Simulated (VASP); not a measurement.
# ThS2 (Fm-3m) in VASP: notebook

The runs below take ThS2 through single point, with PBE.

Everything below comes from runs of VASP 6.6.1. Logs are shortened: lines on timing, memory, paths and dates and some standing lists are left out, and cuts for length are marked.

## 1. The cell of the first run

The structure is cubic, space group Fm-3m (No. 225). The conventional cell has a = 6.585 Å, b = 6.585 Å, c = 6.585 Å, α = 90.00°, β = 90.00°, γ = 90.00°. Th (site symmetry m-3m) has 8 S at 2.85 Å within 3.8 Å. S (site symmetry -43m) has 4 Th at 2.85 Å and 6 S at 3.29 Å within 3.8 Å.

## 2. Single point, PBE (23.80 Å³/atom)

INCAR reads:

```
PREC = Accurate
ENCUT = 500
EDIFF = 1E-6
ISMEAR = 0
SIGMA = 0.05
LREAL = F
LASPH = T
NELM = 200
ALGO = Normal
ISIF = 2
LWAVE = F
LCHARG = F
GGA = PE
NBANDS = 19
GGA_COMPAT = F
LMAXMIX = 6
```

KPOINTS reads:

```
regular mesh
0
Gamma
  6 6 6
```

POSCAR reads:

```
ThS2
1.0
    0.0000000000      3.2927167332      3.2927167332
    3.2927167332      0.0000000000      3.2927167332
    3.2927167332      3.2927167332      0.0000000000
Th S
1 2
Direct
    0.0000000000      0.0000000000      0.0000000000
    0.2500000000      0.2500000000      0.2500000000
    0.7500000000      0.7500000000      0.7500000000
```

Potentials or basis: VASP PAW PBE potentials, release 64 (Th, S).

Started as:

```sh
cat potpaw_PBE.64/Th/POTCAR potpaw_PBE.64/S/POTCAR > POTCAR
mpirun -np 1 vasp_std > vasp.out
```

OUTCAR:

```text
PREC = Accurate
   ENCUT = 500
   EDIFF = 1E-6
   ISMEAR = 0
   LREAL = F
   LASPH = T
   NELM = 200
   ISIF = 2
   GGA = PE

 ion  position               nearest neighbor table
   1  0.000  0.000  0.000-   2 2.85   3 2.85   3 2.85   3 2.85   3 2.85   2 2.85   2 2.85   2 2.85

   2  0.250  0.250  0.250-   1 2.85   1 2.85   1 2.85   1 2.85
   3  0.750  0.750  0.750-   1 2.85   1 2.85   1 2.85   1 2.85

  LATTYP: Found a face centered cubic cell.
 ALAT       =     6.5854334664

  Lattice vectors:

 A1 = (   0.0000000000,   3.2927167332,   3.2927167332)
 A2 = (   3.2927167332,   0.0000000000,   3.2927167332)
 A3 = (   3.2927167332,   3.2927167332,   0.0000000000)

Analysis of symmetry for initial positions (statically):
=====================================================================
 Subroutine PRICEL returns:
 Original cell was already a primitive cell.

 Routine SETGRP: Setting up the symmetry group for a
 face centered cubic supercell.

 Subroutine GETGRP returns: Found 48 space group operations
 (whereof 48 operations were pure point group operations)
 out of a pool of 48 trial point group operations.

The static configuration has the point symmetry O_h .

Analysis of symmetry for dynamics (positions and initial velocities):
=====================================================================
 Subroutine PRICEL returns:
 Original cell was already a primitive cell.

 Routine SETGRP: Setting up the symmetry group for a
 face centered cubic supercell.

 Subroutine GETGRP returns: Found 48 space group operations
 (whereof 48 operations were pure point group operations)
 out of a pool of 48 trial point group operations.

The dynamic configuration has the point symmetry O_h .

 Subroutine INISYM returns: Found 48 space group operations
 (whereof 48 operations are pure point group operations),
 and found     1 'primitive' translations

----------------------------------------------------------------------------------------

                                     Primitive cell

  volume of cell :      71.3992

  direct lattice vectors                    reciprocal lattice vectors
     0.000000000  3.292716733  3.292716733    -0.151850293  0.151850293  0.151850293
     3.292716733  0.000000000  3.292716733     0.151850293 -0.151850293  0.151850293
     3.292716733  3.292716733  0.000000000     0.151850293  0.151850293 -0.151850293

  length of vectors
     4.656604661  4.656604661  4.656604661     0.263012422  0.263012422  0.263012422

  position of ions in fractional coordinates (direct lattice)
     0.000000000  0.000000000  0.000000000
     0.250000000  0.250000000  0.250000000
     0.750000000  0.750000000  0.750000000

  ion indices of the primitive-cell ions
   primitive index   ion index
                 1           1
                 2           2
                 3           3

----------------------------------------------------------------------------------------

 KPOINTS: regular mesh

Automatic generation of k-mesh.
 Grid dimensions read from file:
 generate k-points for:    6    6    6

 Generating k-lattice:

  Cartesian coordinates                     Fractional coordinates (reciprocal lattice)
    -0.025308382  0.025308382  0.025308382     0.166666667  0.000000000  0.000000000
     0.025308382 -0.025308382  0.025308382     0.000000000  0.166666667  0.000000000
     0.025308382  0.025308382 -0.025308382     0.000000000  0.000000000  0.166666667

  Length of vectors
     0.043835404  0.043835404  0.043835404

  Shift w.r.t. Gamma in fractional coordinates (k-lattice)
     0.000000000  0.000000000  0.000000000

 Subroutine IBZKPT returns following result:
 ===========================================

 Found     16 irreducible k-points:

 Following reciprocal coordinates:
            Coordinates               Weight
  0.000000  0.000000  0.000000      1.000000
  0.166667  0.000000  0.000000      8.000000
  0.333333  0.000000  0.000000      8.000000
  0.500000  0.000000  0.000000      4.000000
  0.166667  0.166667  0.000000      6.000000
  0.333333  0.166667  0.000000     24.000000
[... 8 lines left out ...]
 -0.333333  0.333333  0.166667     24.000000
 -0.333333  0.500000  0.166667     12.000000
   k-points           NKPTS =     16   k-points in BZ     NKDIM =     16   number of bands    NBANDS=     19
   number of dos      NEDOS =    301   number of ions     NIONS =      3
   total plane-waves  NPLWV =  46656
   dimension x,y,z NGX =    36 NGY =   36 NGZ =   36
   dimension x,y,z NGXF=    72 NGYF=   72 NGZF=   72
   ions per type =               1   2
   NGX,Y,Z   is equivalent  to a cutoff of  12.85, 12.85, 12.85 a.u.
   NGXF,Y,Z  is equivalent  to a cutoff of  25.70, 25.70, 25.70 a.u.
 SYSTEM =  unknown system
   PREC   = accura    normal or accurate (medium, high low for compatibility)
   ISTART =      0    job   : 0-new  1-cont  2-samecut
   ICHARG =      2    charge: 1-file 2-atom 10-const
   ISPIN  =      1    spin polarized calculation?
   LNONCOLLINEAR =      F non collinear calculations
   LSORBIT =      F    spin-orbit coupling
   LASPH  =      T    aspherical Exc in radial PAW
   ENCUT  =  500.0 eV  36.75 Ry    6.06 a.u.   8.49  8.49  8.49*2*pi/ulx,y,z
   NELM   =    200;   NELMIN=  2; NELMDL= -5     # of ELM steps
   EDIFF  = 0.1E-05   stopping-criterion for ELM
   LREAL  =      F    real-space projection
   EDIFFG = 0.1E-04   stopping-criterion for IOM
   NSW    =      0    number of steps for IOM
   IBRION =     -1    ionic relax: 0-MD 1-quasi-New 2-CG
   NFREE  =      0    steps in history (QN), initial steepest desc. (CG)
   ISIF   =      2    stress and relaxation
   ISYM   =      2    0-nonsym 1-usesym 2-fastsym
   POTIM  = 0.5000    time-step for ionic-motion
   TEBEG  =    0.0;   TEEND  =   0.0 temperature during run
   PSTRESS=    0.0 pullay stress
   NELECT =      24.0000    total number of electrons
   NUPDOWN=      -1.0000    fix difference up-down
   EMIN   =  10.00;   EMAX   =-10.00  energy-range for DOS
   EFERMI =   0.00;   METHOD = LEGACY
   ISMEAR =     0;   SIGMA  =   0.05  broadening in eV -4-tet -1-fermi 0-gaus
   EFERMI_NEDOS =   21; number of points for ismear=-14 and -15
   IALGO  =     38    algorithm
   IMIX   =      4    mixing-type and parameters
     AMIX     =   0.40;   BMIX     =  1.00
     AMIX_MAG =   1.60;   BMIX_MAG =  1.00
  volume/ion in A,a.u.               =      23.80       160.61
  Fermi-wavevector in a.u.,A,eV,Ry     =   1.138276  2.151030 17.628688  1.295672
  Thomas-Fermi vector in A             =   2.274980
   LORBIT       =      0    0 simple, 1 ext, 2 COOP (PROOUT), +10 PAW based schemes
   GGA     = PE    functional components
   LHFCALC =     F    Hartree Fock is set to
   AEXX    =    0.0000 exact exchange contribution
   IVDW    =     0    specifies the selected vdW correction
   LEPSILON=     F    determine dielectric tensor
   LRPA    =     F    only Hartree local field effects (RPA)
 non-spin polarized calculation
 Gauss-broadening in eV      SIGMA  =   0.05
  energy-cutoff  :      500.00
  volume of cell :       71.40
 maximum number of plane-waves:      1837
 NGX is ok and might be reduce to    36
   NGX = 17   NGY = 17   NGZ = 17

 number of electron      23.9999997 magnetization

 Free energy of the ion-electron system (eV)
  ---------------------------------------------------
  ext. energy  EPLUGINS =         0.00000000
  ---------------------------------------------------
  free energy    TOTEN  =       -21.72550268 eV

  energy without entropy =      -21.72550268  energy(sigma->0) =      -21.72550268

 E-fermi :   5.4112     XC(G=0):  -9.9920

 val. band max:        5.0988059725   @ k =  -0.1667   0.1667   0.0000
 cond. band min:       7.6373075381   @ k =   0.0000   0.0000   0.0000
 fundamental gap:      2.5385015655
 Fermi energy:         5.4112436597

 k-point     1 :       0.0000    0.0000    0.0000
  band No.  band energies     occupation
      1     -33.1478      2.00000
      2     -11.1085      2.00000
      3     -11.1085      2.00000
      4     -11.1085      2.00000
      5      -7.3320      2.00000
      6      -5.2157      2.00000
[... 11 lines left out ...]
     18       9.5598      0.00000
     19       9.8648      0.00000

 k-point     2 :       0.1667    0.0000    0.0000
  band No.  band energies     occupation
      1     -33.1452      2.00000
      2     -11.3138      2.00000
      3     -11.1249      2.00000
      4     -11.1249      2.00000
      5      -6.9558      2.00000
      6      -5.4028      2.00000
[... 11 lines left out ...]
     18       9.2967      0.00000
     19       9.5927      0.00000

 k-point     3 :       0.3333    0.0000    0.0000
  band No.  band energies     occupation
      1     -33.1399      2.00000
      2     -11.6478      2.00000
      3     -11.1574      2.00000
      4     -11.1574      2.00000
      5      -6.4998      2.00000
      6      -5.4111      2.00000
[... 11 lines left out ...]
     18       9.0421      0.00000
     19       9.6625      0.00000

 k-point     4 :       0.5000    0.0000    0.0000
  band No.  band energies     occupation
      1     -33.1373      2.00000
      2     -11.7896      2.00000
      3     -11.1734      2.00000
      4     -11.1734      2.00000
      5      -6.5004      2.00000
      6      -5.1373      2.00000
[... 11 lines left out ...]
     18       9.0473      0.00000
     19       9.5837      0.00000

 k-point     5 :       0.1667    0.1667    0.0000
  band No.  band energies     occupation
      1     -33.1443      2.00000
      2     -11.3440      2.00000
      3     -11.1486      2.00000
      4     -11.1486      2.00000
      5      -6.8042      2.00000
      6      -5.4907      2.00000
[... 11 lines left out ...]
     18       9.5628      0.00000
     19       9.5769      0.00000

 k-point     6 :       0.3333    0.1667    0.0000
  band No.  band energies     occupation
      1     -33.1399      2.00000
      2     -11.5856      2.00000
      3     -11.2117      2.00000
      4     -11.1844      2.00000
      5      -6.2615      2.00000
      6      -5.6550      2.00000
[... 11 lines left out ...]
     18       9.1521      0.00000
     19       9.4647      0.00000

 k-point     7 :       0.5000    0.1667    0.0000
  band No.  band energies     occupation
      1     -33.1365      2.00000
      2     -11.7312      2.00000
      3     -11.3025      2.00000
      4     -11.1968      2.00000
      5      -6.2059      2.00000
      6      -5.3275      2.00000
[... 11 lines left out ...]
     18       9.0890      0.00000
     19       9.5949      0.00000

 k-point     8 :      -0.3333    0.1667    0.0000
  band No.  band energies     occupation
      1     -33.1373      2.00000
      2     -11.6789      2.00000
      3     -11.3206      2.00000
      4     -11.1737      2.00000
      5      -6.1836      2.00000
      6      -5.4466      2.00000
[... 11 lines left out ...]
     18       9.0704      0.00000
     19       9.4528      0.00000

 k-point     9 :      -0.1667    0.1667    0.0000
  band No.  band energies     occupation
      1     -33.1417      2.00000
      2     -11.4900      2.00000
      3     -11.2230      2.00000
      4     -11.1377      2.00000
      5      -6.4809      2.00000
      6      -5.5898      2.00000
[... 11 lines left out ...]
     18       9.1942      0.00000
     19       9.2911      0.00000

 k-point    10 :       0.3333    0.3333    0.0000
  band No.  band energies     occupation
      1     -33.1373      2.00000
      2     -11.7124      2.00000
      3     -11.2271      2.00000
      4     -11.2271      2.00000
      5      -5.9433      2.00000
      6      -5.7266      2.00000
[... 11 lines left out ...]
     18       9.3185      0.00000
     19       9.3570      0.00000

 k-point    11 :       0.5000    0.3333    0.0000
  band No.  band energies     occupation
      1     -33.1347      2.00000
      2     -11.7717      2.00000
      3     -11.3437      2.00000
      4     -11.2430      2.00000
      5      -5.9788      2.00000
      6      -5.3635      2.00000
[... 11 lines left out ...]
     18       9.2255      0.00000
     19       9.3063      0.00000

 k-point    12 :      -0.3333    0.3333    0.0000
  band No.  band energies     occupation
      1     -33.1347      2.00000
      2     -11.6169      2.00000
      3     -11.5452      2.00000
      4     -11.2166      2.00000
      5      -5.8344      2.00000
      6      -5.4785      2.00000
[... 11 lines left out ...]
     18       9.1251      0.00000
     19       9.4548      0.00000

 k-point    13 :       0.5000    0.5000    0.0000
  band No.  band energies     occupation
      1     -33.1338      2.00000
      2     -11.8646      2.00000
      3     -11.2657      2.00000
      4     -11.2657      2.00000
      5      -6.1365      2.00000
      6      -5.1134      2.00000
[... 11 lines left out ...]
     18       9.3273      0.00000
     19       9.3273      0.00000

 k-point    14 :       0.5000    0.3333    0.1667
  band No.  band energies     occupation
      1     -33.1365      2.00000
      2     -11.6688      2.00000
      3     -11.3659      2.00000
      4     -11.2117      2.00000
      5      -5.7738      2.00000
      6      -5.7662      2.00000
[... 11 lines left out ...]
     18       9.1069      0.00000
     19       9.3985      0.00000

 k-point    15 :      -0.3333    0.3333    0.1667
  band No.  band energies     occupation
      1     -33.1347      2.00000
      2     -11.6504      2.00000
      3     -11.4947      2.00000
      4     -11.2341      2.00000
      5      -5.8243      2.00000
      6      -5.4884      2.00000
[... 11 lines left out ...]
     18       9.1008      0.00000
     19       9.4106      0.00000

 k-point    16 :      -0.3333    0.5000    0.1667
  band No.  band energies     occupation
      1     -33.1338      2.00000
      2     -11.7317      2.00000
      3     -11.4347      2.00000
      4     -11.2679      2.00000
      5      -5.8598      2.00000
      6      -5.3504      2.00000
[... 11 lines left out ...]
     18       9.1325      0.00000
     19       9.2653      0.00000

------------------------ aborting loop because EDIFF is reached ----------------------------------------

  FORCE on cell =-STRESS in cart. coord.  units (eV):
  Direction    XX          YY          ZZ          XY          YZ          ZX
  --------------------------------------------------------------------------------------
  -------------------------------------------------------------------------------------
  Total        1.7537957      1.7537957      1.7537957     -0.0000000     -0.0000000      0.0000000
  in kB       39.3546886     39.3546886     39.3546886     -0.0000000     -0.0000000      0.0000000
  external PRESSURE =      39.3546886 kB  Pullay stress =       0.0000000 kB

 VOLUME and BASIS-vectors are now :
 -----------------------------------------------------------------------------
  energy-cutoff  :      500.00
  volume of cell :       71.40
      direct lattice vectors                 reciprocal lattice vectors
     0.000000000  3.292716733  3.292716733    -0.151850293  0.151850293  0.151850293
     3.292716733  0.000000000  3.292716733     0.151850293 -0.151850293  0.151850293
     3.292716733  3.292716733  0.000000000     0.151850293  0.151850293 -0.151850293

 POSITION                                       TOTAL-FORCE (eV/Angst)
 -----------------------------------------------------------------------------------
      0.00000      0.00000      0.00000        -0.000000     -0.000000     -0.000000
      1.64636      1.64636      1.64636         0.000000      0.000000      0.000000
      4.93908      4.93908      4.93908        -0.000000     -0.000000      0.000000
 -----------------------------------------------------------------------------------
    total drift:                                0.000000      0.000000      0.000000

  FREE ENERGIE OF THE ION-ELECTRON SYSTEM (eV)
  ---------------------------------------------------
  free  energy   TOTEN  =       -21.7255026797 eV

  energy  without entropy=      -21.7255026797  energy(sigma->0) =      -21.72550268
```

Wall time 17 s (1 thread of Intel Xeon Platinum 8488C (Sapphire Rapids), shared host); peak memory 0.22 GiB.

Results:

| Item | Value |
| --- | --- |
| Free energy | -21.7255 eV |
| Pressure | 3.9 GPa |
| Band gap on the k mesh | 2.54 eV (least direct gap 2.65 eV) |

Caveat: the cell stands under pressure; spin-orbit coupling is left out, which moves the levels of the heavy elements. A k mesh can miss the band edges.

[end of part 1 of 2]
